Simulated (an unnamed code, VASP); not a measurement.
**One calculation of NaTa, two programs**

File POSCAR:

```
NaTa
1.0
    3.4936940000      0.0000000000      0.0000000000
    0.0000000000      3.4936940000      0.0000000000
    0.0000000000      0.0000000000      3.4936940000
Na Ta
1 1
Direct
    0.0000000000      0.0000000000      0.0000000000
    0.5000000000      0.5000000000      0.5000000000
```

Contents of INCAR.step1:

```
  PREC = Accurate
  ENCUT = 520
  ISMEAR = -1
  SIGMA = 0.0735
  LREAL = False
  LASPH = True
  NELM = 100
  NBANDS = 16
  GGA = PE
  ALGO = Normal
  EDIFF = 1E-4
  LWAVE = True
  LCHARG = False
```

INCAR.step2

```
  PREC = Accurate
  ENCUT = 520
  EDIFF = 1E-6
  ISMEAR = -1
  SIGMA = 0.0735
  LREAL = False
  LASPH = True
  NELM = 100
  ALGO = Normal
  ISIF = 2
  LWAVE = False
  LCHARG = False
  METAGGA = R2SCAN
  LMIXTAU = True
  NBANDS = 16
  ISTART = 1
```

The input KPOINTS:

```
regular mesh
0
Gamma
  10 10 10
```

Input for the unnamed code:

```yaml
crystal:
  lattice:
    - [3.493694, 0.0, 0.0]
    - [0.0, 3.493694, 0.0]
    - [0.0, 0.0, 3.493694]
  atoms:
    - { symbol: Na, position: [0.0, 0.0, 0.0] }
    - { symbol: Ta, position: [0.5, 0.5, 0.5] }
  symmetry: { tolerance: 0.0003 }
kpoints:
  mp_grid: { grid: [10, 10, 10], shift: [0, 0, 0] }
  band_path:
    path:
      - [0.0, 0.0, 0.0]
      - [0.0, 0.5, 0.0]
      - [0.5, 0.5, 0.0]
      - [0.0, 0.0, 0.0]
      - [0.5, 0.5, 0.5]
      - [0.0, 0.5, 0.0]
      - [0.5, 0.5, 0.5]
      - [0.5, 0.5, 0.0]
    npoints: 8
magnetization:
  spin_polarized: false
scf:
  occupations: { method: fermi_dirac, width: 0.0735 }
  lower_state_search: "off"
  max_iter: 200
hamiltonian:
  pseudopotentials: { kind: paw }
  xc: r2scan
basis:
  ecutwfc: 500
  fft_grid_basis: typed
output:
  forces: true
  stress: true
  eigenvalues: true
  bader: true
  populations: true
  elf: true
  write_potential: true
  volumetric_format: npy
  dos:
    e_range: [-12, 8]
    de: 0.05
    projected: { site_lists: { Na: [Na], Ta: [Ta] } }
checkpoint:
  read: saved_state
```

The cell was built by a generator and needn't be a form met in nature.

Alike in both runs: task single point; functional r2SCAN; k mesh 10 × 10 × 10; occupations fermi-dirac, width 0.0735 eV; no spin polarisation.

|  | VASP | unnamed code |
| --- | --- | --- |
| version | VASP 6.6.1 | unnamed code |
| potentials or method | VASP PAW PBE potentials, release 64 (Na_pv, Ta_pv) | PAW plane waves |
| plane-wave cutoff (eV) | 520 | 500 |
| valence electrons in the cell | 18 | 22 |

```csv
,VASP,unnamed code,unnamed code less VASP
pressure (GPa),-5.3,-5.3,-0.01
```

The functional is the same, so the differences come from potentials, cutoffs and numerics. The two sets of potentials don't hold the same shells in valence.

Caveats: the PAW data sets were made with another functional, which shifts forces and pressure a little (VASP). Spin-orbit coupling is left out, which matters for the levels of Ta.
